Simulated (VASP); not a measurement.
Computed with LDA (Ceperley-Alder, Perdew-Zunger), VASP's LDA PAW potentials (set 64) (plane waves; VASP).

The input files of a VASP run:

KPOINTS:
```
K-points
0
Gamma
  6 8 8
0 0 0
```

**POSCAR**
```
Ge
5.72460
  0.9999999531   0.0000000000   0.0000000000
  0.0000000000   0.7085776393   0.0000000000
  0.0000000000   0.0000000000   0.6890439200
Ge
4
Direct
  0.9980149501   0.0000000000   0.0000000000
  0.2519850499   0.0000000000   0.5000000000
  0.4980149501   0.5000000000   0.5000000000
  0.7519850499   0.5000000000   0.0000000000
```

File KPOINTS_OPT:
```
k-points along high-symmetry lines
15
Line-mode
Reciprocal
  0.000000   0.000000   0.000000 ! GAMMA
  0.500000   0.500000   0.000000 ! S

  0.000000   0.000000   0.000000 ! GAMMA
  0.000000   0.000000   0.500000 ! Z

  0.000000   0.000000   0.000000 ! GAMMA
  0.500000   0.000000   0.000000 ! X

  0.000000   0.000000   0.000000 ! GAMMA
  0.000000   0.500000   0.000000 ! Y

  0.000000   0.000000   0.000000 ! GAMMA
  0.500000   0.000000   0.500000 ! U

  0.000000   0.000000   0.000000 ! GAMMA
  0.000000   0.500000   0.500000 ! T

  0.500000   0.500000   0.000000 ! S
  0.500000   0.500000   0.500000 ! R

  0.000000   0.000000   0.500000 ! Z
  0.500000   0.500000   0.500000 ! R
```

### INCAR
```
SYSTEM=Ge
PREC=Accurate; ENCUT=400; LREAL=.FALSE.
LASPH=.TRUE.
EDIFF=1E-6; NELM=100; ALGO=Normal
LMAXMIX=4
ISMEAR=1; SIGMA=0.1
ISIF=2
LWAVE=.TRUE.; LCHARG=.FALSE.; LORBIT=11
```

POTCAR, in this order: Ge_d (LDA.64 set). Program: vasp_std.

Output of the run:

### OUTCAR
```
 ion  position               nearest neighbor table
   1  0.998  0.000  0.000-   2 2.45   2 2.45   4 2.47   4 2.47
   2  0.252  0.000  0.500-   1 2.45   1 2.45   3 2.47   3 2.47
   3  0.498  0.500  0.500-   4 2.45   4 2.45   2 2.47   2 2.47
   4  0.752  0.500  0.000-   3 2.45   3 2.45   1 2.47   1 2.47
  LATTYP: Found a simple orthorhombic cell.
 ALAT       =     3.9445008244
 B/A-ratio  =     1.0283490191
 C/A-ratio  =     1.4512862302
 Subroutine PRICEL returns following result:
  LATTYP: Found a body centered orthorhombic cell.
 ALAT       =     3.9445008244
 B/A-ratio  =     1.0283490191
 C/A-ratio  =     1.4512862302
 Subroutine GETGRP returns: Found  8 space group operations
The static configuration has the point symmetry C_2v.
 The point group associated with its full space group is D_2h.
The dynamic configuration has the point symmetry C_2v.
 Subroutine INISYM returns: Found  8 space group operations
 Subroutine IBZKPT returns following result:
 Found    100 irreducible k-points:

 Following reciprocal coordinates:
            Coordinates               Weight
  0.000000  0.000000  0.000000      1.000000
...
```

### OSZICAR
```
       N       E                     dE             d eps       ncg     rms          rms(c)
DAV:   1     0.451450835458E+03    0.45145E+03   -0.25544E+04  7329   0.402E+03
DAV:   2     0.545399729333E+02   -0.39691E+03   -0.39115E+03  6600   0.753E+02
DAV:   3    -0.176362266509E+02   -0.72176E+02   -0.71667E+02  7556   0.202E+02
DAV:   4    -0.210130692333E+02   -0.33768E+01   -0.33720E+01  7403   0.525E+01
DAV:   5    -0.210809223056E+02   -0.67853E-01   -0.67842E-01  7783   0.814E+00    0.459E+00
DAV:   6    -0.208589901295E+02    0.22193E+00   -0.10794E-01  7465   0.231E+00    0.263E+00
DAV:   7    -0.207449934962E+02    0.11400E+00   -0.18882E-01  7022   0.242E+00    0.186E-01
DAV:   8    -0.207464937341E+02   -0.15002E-02   -0.13036E-02  7887   0.104E+00    0.860E-02
DAV:   9    -0.207466179166E+02   -0.12418E-03   -0.29214E-04  7807   0.113E-01    0.269E-02
DAV:  10    -0.207466129956E+02    0.49210E-05   -0.21516E-05  8270   0.540E-02    0.120E-02
DAV:  11    -0.207466130728E+02   -0.77282E-07   -0.50035E-06  5764   0.203E-02
   1 F= -.20746613E+02 E0= -.20746719E+02  d E =0.317232E-03
       N       E                     dE             ncg
       N       E                     dE             ncg
```

### OUTCAR
```
------------------------ aborting loop because EDIFF is reached ----------------------------------------
  FORCE on cell =-STRESS in cart. coord.  units (eV):
  Direction    XX          YY          ZZ          XY          YZ          ZX
  --------------------------------------------------------------------------------------
  Total       -1.6039493     -1.9155641     -0.1631040      0.0000000      0.0000000      0.0000000
  in kB      -28.0563682    -33.5071516     -2.8530237      0.0000000      0.0000000      0.0000000
  external PRESSURE =     -21.4721812 kB  Pullay stress =       0.0000000 kB
  volume of cell :       91.59
      direct lattice vectors                 reciprocal lattice vectors
     5.724599731  0.000000000  0.000000000     0.174684702  0.000000000  0.000000000
     0.000000000  4.056323554  0.000000000     0.000000000  0.246528657  0.000000000
     0.000000000  0.000000000  3.944500824     0.000000000  0.000000000  0.253517503
 POSITION                                       TOTAL-FORCE (eV/Angst)
 -----------------------------------------------------------------------------------
      5.71324      0.00000      0.00000        -0.005760     -0.000000      0.000000
      1.44251      0.00000      1.97225         0.005760      0.000000      0.000000
      2.85094      2.02816      1.97225        -0.005760     -0.000000      0.000000
      4.30481      2.02816      0.00000         0.005760     -0.000000      0.000000
 -----------------------------------------------------------------------------------
    total drift:                               -0.000000     -0.000000      0.000000
  FREE ENERGIE OF THE ION-ELECTRON SYSTEM (eV)
  ---------------------------------------------------
  free  energy   TOTEN  =       -20.7466130728 eV

  energy  without entropy=      -20.7469303051  energy(sigma->0) =      -20.74671882

 total charge

# of ion       s       p       d       tot
------------------------------------------
    1        1.144   1.250  10.021  12.414
    2        1.144   1.250  10.021  12.414
    3        1.144   1.250  10.021  12.414
    4        1.144   1.250  10.021  12.414
--------------------------------------------------
tot          4.574   5.000  40.082  49.656
```
(Selected blocks of OUTCAR.)

File OUTCAR:
```
 val. band max:        4.5428382013   @ k =   0.0000   0.0000   0.0000

 cond. band min:       4.6821814395   @ k =   0.0000   0.1250   0.0000


 Fermi energy:         4.6142553147

 k-point     1 :       0.0000    0.0000    0.0000
  band No.  band energies     occupation
      1     -20.3469      2.00000
      2     -20.3342      2.00000
      3     -20.3166      2.00000
      4     -20.3036      2.00000
      5     -20.2965      2.00000
      6     -20.2711      2.00000
      7     -20.2690      2.00000
      8     -20.2596      2.00000
      9     -20.2550      2.00000
     10     -20.1599      2.00000
     11     -20.1581      2.00000
     12     -20.1075      2.00000
     13     -20.0941      2.00000
     14     -20.0761      2.00000
     15     -20.0687      2.00000
     16     -20.0548      2.00000
     17     -20.0536      2.00000
     18     -20.0522      2.00000
     19     -20.0177      2.00000
     20     -20.0039      2.00000
     21      -8.1051      2.00000
     22      -4.3692      2.00000
     23      -4.2480      2.00000
     24       1.4670      2.00000
     25       1.8057      2.00000
     26       4.3371      2.00063
     27       4.5181      2.04131
     28       4.5428      1.92945
     29       4.7733     -0.04704
     30       5.1309     -0.00000
     31       5.5832     -0.00000
     32       6.9881      0.00000
     33       7.2143      0.00000

 k-point     2 :       0.1667    0.0000    0.0000
  band No.  band energies     occupation
      1     -20.3450      2.00000
      2     -20.3321      2.00000
      3     -20.3188      2.00000
      4     -20.3090      2.00000
      5     -20.2998      2.00000
      6     -20.2833      2.00000
      7     -20.2650      2.00000
      8     -20.2586      2.00000
      9     -20.2254      2.00000
     10     -20.1870      2.00000
     11     -20.1334      2.00000
     12     -20.1316      2.00000
     13     -20.0867      2.00000
     14     -20.0725      2.00000
     15     -20.0716      2.00000
...
```

The compound is Ge in the diamond structure. This cell stands for a (110) film held at an in-plane strain of +2 % and +2 %; it is a strained bulk cell without vacuum. The band edges in OUTCAR are those of the k-mesh alone and suggest a small gap. With the k-points along the lines included, there is none: at this level, without spin-orbit coupling, the cell is a metal.
